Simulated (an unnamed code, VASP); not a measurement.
# WSeS: VASP beside the unnamed code

Aim: how closely do two programs agree when they are given the same cell, functional and k mesh? The cell is taken from a series of runs on this material, whose earlier steps may have relaxed, scaled, displaced or heated it; both programs get it as it stands.

Program: the unnamed code. Level of theory: plane waves, with VASP 6.6.1 beside it; PBEsol. Results are calculated unless marked as measured.

## 1. Set-up

The cell holds 3 atoms: 1 W, 1 S and 1 Se. Its edges and angles: a = 3.207 Å, b = 3.207 Å, c = 29.700 Å, α = 90.0°, β = 90.0°, γ = 120.0°. Vacuum lies along c.

Structure file:

```xyz
3
Lattice="3.2072 0.0000 0.0000 -1.6036 2.7775 0.0000 0.0000 0.0000 29.7000" Properties=species:S:1:pos:R:3
W     0.0000    1.8517   14.9366
S     1.6036    0.9258   16.4698
Se    1.6036    0.9258   13.2302
```

## 2. VASP: single point, PBEsol

With cell and atoms fixed, the geometry can't cause a difference; cores, projectors, grids and the points listed under the comparison can.

Lines of VASP's logs that name or quote its potential files are left out.

The input, INCAR:

```
SYSTEM = WSeS
PREC = Accurate
ENCUT = 520
EDIFF = 1E-06
NELM = 120
ISMEAR = 0
SIGMA = 0.01
LREAL = .FALSE.
ALGO = Normal
GGA = PS
NBANDS = 15
LASPH = .TRUE.
LORBIT = 11
LWAVE = .FALSE.
LCHARG = .FALSE.
ISIF = 2
LDIPOL = .TRUE.
IDIPOL = 3
DIPOL = 0.5 0.5 0.501
LVHAR = .TRUE.
GGA_COMPAT = .FALSE.
EFERMI = MIDGAP
NELMDL = -8
KPAR = 2
```

The input, POSCAR:

```
WSeS
1.0
    3.2071974962      0.0000000000      0.0000000000
   -1.6035987481      2.7775145067      0.0000000000
    0.0000000000      0.0000000000     29.7000000000
W S Se
1 1 1
Direct
    0.3333333333      0.6666666667      0.5029145149
    0.6666666667      0.3333333333      0.5545391362
    0.6666666667      0.3333333333      0.4454608638
```

The input, KPOINTS:

```
Automatic mesh
0
Gamma
18 18 1
0 0 0
```

The projector-augmented-wave data sets are W, S and Se (PBE family, release 64).

Started as:

```sh
> mpirun -np 2 vasp_std
```

Numbers of over 12 decimals in the logs are rounded to 6 here.

Log:

```text
[banner, memory and clock lines left out]
running    2 mpi-ranks, on    1 nodes
 distrk:  each k-point on    1 cores,    2 groups
 distr:  one band on    1 cores,    1 groups

 POSCAR found type information on POSCAR W S Se
 POSCAR found :  3 types and       3 ions
|                                                                             |
|               ----> ADVICE to this user running VASP <----                  |
|                                                                             |
|     You enforced a specific xc type in the INCAR file but a different       |
|     [... a line on the potential file left out ...]
|     I HOPE YOU KNOW WHAT YOU ARE DOING!                                     |
|                                                                             |

 LDA part: xc-table for (Slater+PW92), standard interpolation
 POSCAR, INCAR and KPOINTS ok, starting setup
 FFT: planning ... GRIDC
 FFT: planning ... GRID_SOFT
 FFT: planning ... GRID
 WAVECAR not read
 entering main loop
       N       E                     dE             d eps       ncg     rms          rms(c)
DAV:   1     0.138585748184E+03    0.13859E+03   -0.56791E+03  1118   0.847E+02
DAV:   2    -0.754727796136E+01   -0.14613E+03   -0.13602E+03  1946   0.156E+02
DAV:   3    -0.251035094419E+02   -0.17556E+02   -0.17418E+02  1579   0.704E+01
DAV:   4    -0.254719770109E+02   -0.36847E+00   -0.36620E+00  1497   0.127E+01
DAV:   5    -0.254803992486E+02   -0.84222E-02   -0.84184E-02  1523   0.181E+00
DAV:   6    -0.254807553847E+02   -0.35614E-03   -0.35609E-03  1589   0.382E-01
DAV:   7    -0.254807681335E+02   -0.12749E-04   -0.12748E-04  1561   0.655E-02
DAV:   8    -0.254807686798E+02   -0.54636E-06   -0.54638E-06  1456   0.138E-02    0.261E+01
DAV:   9    -0.244992832559E+02    0.98149E+00   -0.25117E+00  1742   0.117E+01    0.110E+01
DAV:  10    -0.243567916173E+02    0.14249E+00   -0.10955E+00  1453   0.800E+00    0.551E+00
DAV:  11    -0.242787104953E+02    0.78081E-01   -0.16577E-01  1376   0.363E+00    0.785E-01
DAV:  12    -0.242775740781E+02    0.11364E-02   -0.29792E-02  1551   0.118E+00    0.380E-01
DAV:  13    -0.242759153507E+02    0.16587E-02   -0.65428E-03  1509   0.582E-01    0.143E-01
DAV:  14    -0.242758675187E+02    0.47832E-04   -0.52601E-04  1537   0.177E-01    0.831E-02
[...]
DAV:  20    -0.242763193682E+02   -0.59293E-04   -0.26209E-06  1444   0.835E-03    0.339E-03
DAV:  21    -0.242763405014E+02   -0.21133E-04   -0.10520E-06  1343   0.436E-03    0.172E-03
DAV:  22    -0.242763555440E+02   -0.15043E-04   -0.60268E-07  1341   0.330E-03    0.197E-03
DAV:  23    -0.242763621710E+02   -0.66270E-05   -0.18336E-07  1262   0.151E-03    0.801E-04
DAV:  24    -0.242763692681E+02   -0.70970E-05   -0.17639E-07  1102   0.134E-03    0.560E-04
DAV:  25    -0.242763721740E+02   -0.29060E-05   -0.58703E-08  1122   0.705E-04    0.376E-04
DAV:  26    -0.242763748749E+02   -0.27009E-05   -0.72694E-08  1045   0.863E-04    0.164E-04
DAV:  27    -0.242763758711E+02   -0.99621E-06   -0.21597E-08  1066   0.599E-04
   1 F= -.24276376E+02 E0= -.24276376E+02  d E =0.000000E+00
```

Parts of OUTCAR (step 2):

```text
ion  position               nearest neighbor table
   1  0.333  0.667  0.503-   2 2.40   2 2.40   2 2.40   3 2.52   3 2.52   3 2.52
   2  0.667  0.333  0.555-   1 2.40   1 2.40   1 2.40
   3  0.667  0.333  0.445-   1 2.52   1 2.52   1 2.52

  LATTYP: Found a hexagonal cell.
 ALAT       =     3.2071974962
 C/A-ratio  =     9.2604212978

 Subroutine GETGRP returns: Found  6 space group operations
 (whereof  6 operations were pure point group operations)

The static configuration has the point symmetry C_3v.

 Found     37 irreducible k-points:

   k-points           NKPTS =     37   k-points in BZ     NKDIM =     37   number of bands    NBANDS=     15

   dimension x,y,z NGX =    24 NGY =   24 NGZ =  224
   dimension x,y,z NGXF=    48 NGYF=   48 NGZF=  448

   ENCUT  =  520.0 eV  38.22 Ry    6.18 a.u.   5.96  5.96 55.22*2*pi/ulx,y,z

   NELECT =      18.0000    total number of electrons

 k-points in reciprocal lattice and weights: Automatic mesh
   0.00000000  0.00000000  0.00000000       0.003
   0.05555556  0.00000000  0.00000000       0.019
   0.11111111  0.00000000  0.00000000       0.019
   0.16666667  0.00000000  0.00000000       0.019
   0.22222222  0.00000000  0.00000000       0.019
   0.27777778  0.00000000  0.00000000       0.019
   0.33333333  0.00000000  0.00000000       0.019
   0.38888889 -0.00000000  0.00000000       0.019
   0.44444444  0.00000000  0.00000000       0.019
[...]
0.33333333  0.27777778  0.00000000       0.037
   0.33333333  0.33333333  0.00000000       0.006

 dipolmoment           0.000000      0.000000      0.033905 electrons x Angstroem

 average (electrostatic) potential at core
       1 -48.4268       2 -94.5391       3 -61.1776

 E-fermi :  -2.2459

 k-point     1 :       0.0000    0.0000    0.0000
  band No.  band energies     occupation
    ...
      5      -5.8414      2.00000
      6      -5.4478      2.00000
      7      -4.3787      2.00000
      8      -4.3787      2.00000
      9      -3.3072      2.00000
     10      -0.1114      0.00000
     11      -0.1114      0.00000
     12       0.1687      0.00000
     13       0.1687      0.00000
     14       1.4121      0.00000
    ...

 k-point     2 :       0.0556    0.0000    0.0000
  band No.  band energies     occupation
    ...
      5      -5.8009      2.00000
      6      -5.5111      2.00000
      7      -4.4540      2.00000
      8      -4.3835      2.00000
      9      -3.3192      2.00000
     10      -0.1911      0.00000
     11      -0.0585      0.00000
     12      -0.0496      0.00000
     13       0.1389      0.00000
     14       1.5382      0.00000
    ...

 k-point     3 :       0.1111    0.0000    0.0000
  band No.  band energies     occupation
    ...
      5      -5.7503      2.00000
      6      -5.6946      2.00000
      7      -4.6390      2.00000
      8      -4.4252      2.00000
      9      -3.3838      2.00000
     10      -0.5261      0.00000
     11      -0.2978      0.00000
     12      -0.1077      0.00000
     13       0.2807      0.00000
     14       1.7829      0.00000
    ...

  Total       -0.1341860     -0.1341860     -0.0811710      0.0000000      0.0000000      0.0000000
  in kB       -0.8126048     -0.8126048     -0.4915557      0.0000000      0.0000000      0.0000000
  external PRESSURE =      -0.7055884 kB  Pullay stress =       0.0000000 kB

  energy-cutoff  :      520.00
  volume of cell :      264.57
      direct lattice vectors                 reciprocal lattice vectors
     3.207197496  0.000000000  0.000000000     0.311798697  0.180017062  0.000000000
    -1.603598748  2.777514507  0.000000000     0.000000000  0.360034123  0.000000000
     0.000000000  0.000000000 29.700000000     0.000000000  0.000000000  0.033670034

 POSITION                                       TOTAL-FORCE (eV/Angst)
 -----------------------------------------------------------------------------------
     -0.00000      1.85168     14.93656         0.000000     -0.000000      0.007738
      1.60360      0.92584     16.46981        -0.000000      0.000000     -0.023985
      1.60360      0.92584     13.23019         0.000000      0.000000      0.016247
 -----------------------------------------------------------------------------------
    total drift:                               -0.000000     -0.000000      0.000109

  FREE ENERGIE OF THE ION-ELECTRON SYSTEM (eV)
  ---------------------------------------------------
  free  energy   TOTEN  =       -24.2763758711 eV

  energy  without entropy=      -24.2763758711  energy(sigma->0) =      -24.27637587

 vacuum level on the upper side and lower side of the slab         2.640         1.952

 total charge
# of ion       s       p       d       tot
------------------------------------------
    1        0.552   0.680   4.272   5.505
    2        1.350   2.344   0.000   3.694
    3        1.477   2.357   0.073   3.907
--------------------------------------------------
tot          3.380   5.381   4.345  13.106

[... 3 further parts left out ...]
```

## 3. The unnamed code: single point, PBEsol

The unnamed code runs on its PAW soft_1 files.

The same cell, functional and mesh now go to the unnamed code, which takes its cutoff from its data sets.

The input, input.yaml:

```yaml
crystal:
  lattice:
    - [3.2071974962, 0.0, 0.0]
    - [-1.6035987481, 2.7775145067, 0.0]
    - [0.0, 0.0, 29.7]
  atoms:
    - { symbol: W, position: [0.3333333333, 0.6666666667, 0.5029145149] }
    - { symbol: S, position: [0.6666666667, 0.3333333333, 0.5545391362] }
    - { symbol: Se, position: [0.6666666667, 0.3333333333, 0.4454608638] }
  periodic: [true, true, false]
kpoints:
  mp_grid: { grid: [18, 18, 1] }
hamiltonian:
  xc: pbesol
  pseudopotentials: { kind: paw, paw: { folder: soft_1 }, xc_functional: pbe }
scf:
  occupations: { method: fixed }
  n_extra_bands: 24
output:
  optics: { e_range: [0, 12], de: 0.05, sigma: 0.1 }
```

Started as:

```sh
> dft run input.yaml --threads 8 --pin off --max-ram 17510MiB --backend cpu --events-out ev --progress --plain --runs-dir out
```

Log:

```text
scf.n_extra_bands = 24 over 18 filled bands (N_el = 36.0): the run solves 42 bands
Engine: dft, x86_64-unknown-linux-gnu
Pseudopotentials: kind: paw
Pseudopotential: W, paw, valence charge 14, recommended cutoff 420 eV (normal), soft_1/W.paw
Pseudopotential: S, paw, valence charge 6, recommended cutoff 420 eV (normal), soft_1/S.paw
Pseudopotential: Se, paw, valence charge 16, recommended cutoff 420 eV (normal), soft_1/Se.paw
Functional definition: PBEsol
  exchange = pbesol_x
  correlation = pbesol_c
Crystal: 3 atoms, lattice volume = 264.569 Å³
Basis set: ecut = 420 eV, 5259 PW (Γ)
Bands: 42, of which v1, the nominal top of the filled ones, is band 18 counted from 1 (17 counted from 0)
Symmetry: 6 space group operations
Space group: P3m1 (ITA 156), of the structure as read, at distance tolerance 6.4e-5 Å
k-points: 37 of 324 (time reversal used)
Non-local potential: W, projectors of the file, l = 0: 3, l = 1: 2, l = 2: 2, l = 3: 1
Non-local potential: S, projectors of the file, l = 0: 2, l = 1: 2, l = 2: 1
Non-local potential: Se, projectors of the file, l = 0: 2, l = 1: 2, l = 2: 3, l = 3: 1
PAW form: soft (Blöchl's): semilocal exchange-correlation on the pseudo side does not see the compensation charge
PAW frozen core: W, regenerated for the run's functional, and the local potential with it (the file was generated under x = pbe(κ = 0.804, μ = 0.219515), c = pbe(β = 0.066725))
PAW frozen core: S, regenerated for the run's functional, and the local potential with it (the file was generated under x = pbe(κ = 0.804, μ = 0.219515), c = pbe(β = 0.066725))
PAW frozen core: Se, regenerated for the run's functional, and the local potential with it (the file was generated under x = pbe(κ = 0.804, μ = 0.219515), c = pbe(β = 0.066725))
PAW one-centre angular grid: W, 590 points (default); XC on 64 Gauss nodes
PAW one-centre angular grid: S, 110 points (default); XC on 64 Gauss nodes
PAW one-centre angular grid: Se, 590 points (default); XC on 64 Gauss nodes
Initial density: superposition of atomic densities (neutral atoms: chi_scale 0, normalization atom)
Initial wavefunctions: pseudopotential atomic-orbital guess
Functional: x = pbesol(κ = 0.804, μ = 0.123457), c = pbesol(β = 0.046)
SCF iter   1: F=—  HF=-16569.302354 eV  |F-HF|=—  |Δ(HF+E_count)|=         —  Δρ=1.83e-2  dr2=1.51e0  ethr=3.10e-3  ⟨swp⟩=7.5  Hψ=6926  notcnv=0  defer=808
preconditioner: auto → Resta (q_TF=auto, 1.957 Å⁻¹)  ε∞=1.4  [insulator: Δε(μ)=1.761 eV  Ē_g=16.082 eV  n_scr=18 (ndim 8)  ℏωp=9.7 eV  f_vac=0.758  ε∞_Penn≈1.4  vacuum switching on, ρ_ref=1.9e-2 e/Å³]
SCF iter   2: F=—  HF=-16569.218124 eV  |F-HF|=—  |Δ(HF+E_count)|=   8.42e-2  Δρ=1.22e-2  dr2=3.51e0  ethr=3.10e-3  ⟨swp⟩=4.6  Hψ=2695  notcnv=0  defer=809  recentre
SCF iter   3: F=—  HF=-16569.094213 eV  |F-HF|=—  |Δ(HF+E_count)|=   1.24e-1  Δρ=1.08e-2  dr2=1.75e0  ethr=3.10e-3  ⟨swp⟩=4.4  Hψ=1791  notcnv=0  defer=801
SCF iter   4: F=—  HF=-16568.885482 eV  |F-HF|=—  |Δ(HF+E_count)|=   2.09e-1  Δρ=3.73e-3  dr2=1.95e-2  ethr=3.10e-3  ⟨swp⟩=2.6  Hψ=1904  notcnv=0  defer=804
SCF iter   5: F=—  HF=-16568.892086 eV  |F-HF|=—  |Δ(HF+E_count)|=   6.60e-3  Δρ=1.82e-3  dr2=1.60e-2  ethr=5.41e-5  ⟨swp⟩=3.9  Hψ=2119  notcnv=0  defer=814
SCF iter   6: F=—  HF=-16568.887775 eV  |F-HF|=—  |Δ(HF+E_count)|=   4.31e-3  Δρ=7.16e-4  dr2=4.64e-3  ethr=4.43e-5  ⟨swp⟩=3.5  Hψ=1697  notcnv=0  defer=814
SCF iter   7: F=—  HF=-16568.887309 eV  |F-HF|=—  |Δ(HF+E_count)|=   4.66e-4  Δρ=4.15e-4  dr2=7.11e-4  ethr=1.29e-5  ⟨swp⟩=3.9  Hψ=1521  notcnv=0  defer=814
SCF iter   8: F=—  HF=-16568.887198 eV  |F-HF|=—  |Δ(HF+E_count)|=   1.10e-4  Δρ=1.70e-4  dr2=7.29e-5  ethr=1.98e-6  ⟨swp⟩=2.8  Hψ=1569  notcnv=0  defer=814
SCF iter   9: F=—  HF=-16568.887179 eV  |F-HF|=—  |Δ(HF+E_count)|=   1.96e-5  Δρ=3.36e-5  dr2=4.24e-6  ethr=2.02e-7  ⟨swp⟩=3.3  Hψ=1806  notcnv=0  defer=811
SCF iter  10: F=—  HF=-16568.887179 eV  |F-HF|=—  |Δ(HF+E_count)|=   5.81e-7  Δρ=1.18e-5  dr2=2.99e-7  ethr=1.18e-8  ⟨swp⟩=4.0  Hψ=1836  notcnv=0  defer=808
SCF iter  11: F=—  HF=-16568.887080 eV  |F-HF|=—  |Δ(HF+E_count)|=   9.94e-5  Δρ=1.89e-6  dr2=1.31e-8  ethr=8.32e-10  ⟨swp⟩=2.7  Hψ=2296  notcnv=0  defer=803
SCF iter  12: F=—  HF=-16568.887080 eV  |F-HF|=—  |Δ(HF+E_count)|=   2.59e-9  Δρ=1.20e-6  dr2=4.37e-8  ethr=3.64e-11  ⟨swp⟩=4.3  Hψ=1999  notcnv=0  defer=802
SCF iter  13: F=—  HF=-16568.887080 eV  |F-HF|=—  |Δ(HF+E_count)|=   3.13e-9  Δρ=6.56e-7  dr2=6.98e-9  ethr=3.64e-11  ⟨swp⟩=2.4  Hψ=1036  notcnv=0  defer=802
SCF iter  14: F=—  HF=-16568.887080 eV  |F-HF|=—  |Δ(HF+E_count)|=  6.00e-10  Δρ=2.75e-7  dr2=6.73e-10  ethr=1.94e-11  ⟨swp⟩=2.1  Hψ=944  notcnv=0  defer=802
SCF iter  15: F=—  HF=-16568.887080 eV  |F-HF|=—  |Δ(HF+E_count)|=  6.55e-11  Δρ=6.39e-8  dr2=2.04e-11  ethr=1.87e-12  ⟨swp⟩=3.6  Hψ=1768  notcnv=0  defer=802
SCF iter  16: F=—  HF=-16568.887080 eV  |F-HF|=—  |Δ(HF+E_count)|=  2.18e-11  Δρ=4.50e-8  dr2=1.10e-11  ethr=1.00e-12  ⟨swp⟩=29.5  Hψ=20912  notcnv=0
SCF iter  17: F=-16568.887080 eV  HF=-16568.887080 eV  |F-HF|=8.37e-11  |Δ(HF+E_count)|=  1.46e-11  Δρ=1.40e-8  dr2=1.11e-12  ethr=1.00e-12  ⟨swp⟩=2.6  Hψ=2425  notcnv=0
SCF 1 converged in 17 iterations: F = -16568.887080 eV  dr2 = 1.11e-12
  greatest PAW one-centre occupation: 1.000 electrons in one spin orbital (limit 2), on the Se atom at site 2 (counted from 0), in its partial waves of l = 2
Optics k sum: 0 of 37 k-points
Optics k sum: 2 of 37 k-points
[...]
Optics k sum: 37 of 37 k-points
NSCF: frozen V_eff on 1 k-points
NSCF: frozen V_eff on 1 k-points
[...]
SCF converged after 17 iterations
Free energy (F): -16568.887080 eV
Harris-Foulkes:  -16568.887080 eV  (|F-HF|=8.37e-11)
Internal energy: -16568.887080 eV  (E = F + TS)
E sigma→0 (E₀):  -16568.887080 eV
Fermi energy:    -5.461415 eV
--- Per-component energies (eV) ---
  E_band       = -1144.161142
  E_kinetic    = 640.147346
  E_local      = -81549.555453  (includes V_loc(G=0)·N_el)
  E_nonlocal   = -340.660173
  E_hartree    = 40436.935107
  E_xc         = -439.313717
  E_vxc        = -405.122705  (∫ρ·V_xc dr)
  E_paw        = -11129.597577  (= ΣΔE_a)
  E_vpaw       = -362.840329  (= ΣTr[D̂ρ^β])
  E_aug_tail   = -0.000210  (compensation charges beyond the density's cutoff)
  E_ewald      = 35811.865338
  E_core_change = 1.292259  (= ΣΔE_core)
  E_smearing   = -0.000000  (= −TS)
  E_closure    = 0.000000  (closes the sum)
  Σ components = -16568.887080   (vs F -16568.887080, Δ=0.00e0)
--- Band table (eV; the first three rows and the last of 37) ---
  k-point 0: bands = [... 14 lower, -7.7592, -6.6843, -6.6843, -5.5986, -2.4195, -2.4195, -2.1493 (-2.1493°), -2.1493 (-2.1493°), ... 20 higher]
  k-point 1: bands = [... 14 lower, -7.8205, -6.7593, -6.6901, -5.6105, -2.4988, -2.3740, -2.3540, -2.1813 (-2.1813°), ... 20 higher]
  k-point 2: bands = [... 14 lower, -8.0044, -6.9434, -6.7332, -5.6751, -2.8386, -2.6022, -2.4152, -2.0321 (-2.0321°), ... 20 higher]
  k-point 36: bands = [... 14 lower, -9.2676, -8.7816, -7.8098, -5.4614, -3.6301, -2.3694, -1.5475, 0.0028, ... 20 higher]
  ° read free of the cell's end (the report's vacuum.weakly_bound_levels)
```

Run time: 14 s. Hardware: 8 threads of AMD EPYC 9B14 (Zen 4), shared host; peak memory 1.4 GiB.

## 4. Comparison

Known differences besides the potentials themselves: fixed occupations in the unnamed code, narrow Gaussian smearing in VASP; the unnamed code cuts the interaction across the vacuum, VASP repeats the sheet with a dipole correction (LDIPOL); the data sets hold 36 valence electrons in the unnamed code (on its PAW soft_1 files) and 18 in VASP; the cutoff is 420 eV in the unnamed code and 520 eV in VASP; the unnamed code makes its cores anew for this functional, VASP keeps those of its PBE data sets. Total energies have different zeros and are not compared.

The two programs side by side:

```tsv
quantity	unnamed code	VASP	difference
gap on the k mesh (eV)	1.826	1.822	+0.004
```

A gap on the mesh is an upper bound, since the band edges may lie between its points; neither run holds spin-orbit coupling, which can move the band edges of a compound of W. Where the cell holds vacuum, a pressure given here is an average over it and none of the material.

## 5. Summary of results

| Item | Value |
| --- | --- |
| difference in gap on the k mesh (single point, PBEsol) | 0.0043 eV |

What this shows: The difference in gap on the k mesh is 0.0043 eV (single point, PBEsol), within the 0.08 eV picked in this series as the mark of a large difference. The data sets hold unlike numbers of valence electrons (36 in the unnamed code and 18 in VASP), so part of the differences may come from the potentials. How closely two codes agree says nothing of how well the functional describes the real material.

[Lines on the potential files, build, host, timing and source positions are cut from VASP's logs without a mark.]

[Logs are printed without paths, hosts, clocks, repeated set-up lines and the standing remarks that a program may print on its own settings, such as how far it seeks lower states.]

[Hosts, paths, dates, database ids (printed as entryN), source tags and the programs' standing remarks are cut or masked in the printed files.]

[VASP runs that did not converge can be left out without a line of their own.]
